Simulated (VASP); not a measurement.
Data:

```xyz
2
Lattice="2.9300 0.0000 0.0000 -1.4650 2.5375 0.0000 0.0000 0.0000 4.7900" Properties=species:S:1:pos:R:3 pbc="T T T"
Ag     0.0000     1.6916     1.1975
Ag     1.4650     0.8458     3.5925
```

The numbers are results of SCAN meta-GGA, VASP's PBE PAW potentials (set 64) (plane waves; VASP 6.6.1), not measurements. Settings: 400 eV cut-off, 13×13×7 Γ-centred mesh, first-order Methfessel-Paxton smearing of 0.10 eV, potentials Ag.

Energy and stress use the plane-wave basis of the starting cell.

Question: The ions, cell shape and volume are relaxed. Which structure does the run end with?

Answer: 
```xyz
2
Lattice="2.8711 0.0000 0.0000 -1.4356 2.4865 0.0000 0.0000 0.0000 4.7614" Properties=species:S:1:pos:R:3 pbc="T T T"
Ag     0.0000     1.6576     1.1903
Ag     1.4356     0.8288     3.5710
```
Space group P6_3/mmc (194), at a tolerance of 0.03 Å.

Question: How do energy and volume change from the first to the last step?

Answer: The energy (σ→0) changes by -12.1 meV/atom and the volume by -4.6 %, in 10 ionic steps.

```json
[
 {"step": "1", "E(σ→0) (eV)": "-62.7287", "max force (eV/Å)": "0.000", "pressure (GPa)": "-4.53", "volume (Å³)": "35.61"},
 {"step": "2", "E(σ→0) (eV)": "-62.7438", "max force (eV/Å)": "0.000", "pressure (GPa)": "3.15", "volume (Å³)": "33.08"},
 {"step": "3", "E(σ→0) (eV)": "-62.7524", "max force (eV/Å)": "0.000", "pressure (GPa)": "-0.18", "volume (Å³)": "34.01"},
 {"step": "4", "E(σ→0) (eV)": "-62.7524", "max force (eV/Å)": "0.000", "pressure (GPa)": "0.06", "volume (Å³)": "33.94"},
 {"step": "5", "E(σ→0) (eV)": "-62.7523", "max force (eV/Å)": "0.000", "pressure (GPa)": "0.17", "volume (Å³)": "33.91"},
 {"step": "6", "E(σ→0) (eV)": "-62.7528", "max force (eV/Å)": "0.000", "pressure (GPa)": "0.12", "volume (Å³)": "33.93"},
 {"step": "7", "E(σ→0) (eV)": "-62.7528", "max force (eV/Å)": "0.000", "pressure (GPa)": "0.10", "volume (Å³)": "33.93"},
 {"step": "8", "E(σ→0) (eV)": "-62.7529", "max force (eV/Å)": "0.000", "pressure (GPa)": "0.08", "volume (Å³)": "33.95"},
 {"step": "9", "E(σ→0) (eV)": "-62.7529", "max force (eV/Å)": "0.000", "pressure (GPa)": "0.09", "volume (Å³)": "33.94"},
 {"step": "10", "E(σ→0) (eV)": "-62.7529", "max force (eV/Å)": "0.000", "pressure (GPa)": "-0.07", "volume (Å³)": "33.99"}
]
```

The structure comes from a measured Ag entry (P6_3/mmc) of the Crystallography Open Database, whose conditions weren't checked. This run relaxes it. Symmetry was kept, so distortions that lower it aren't found.
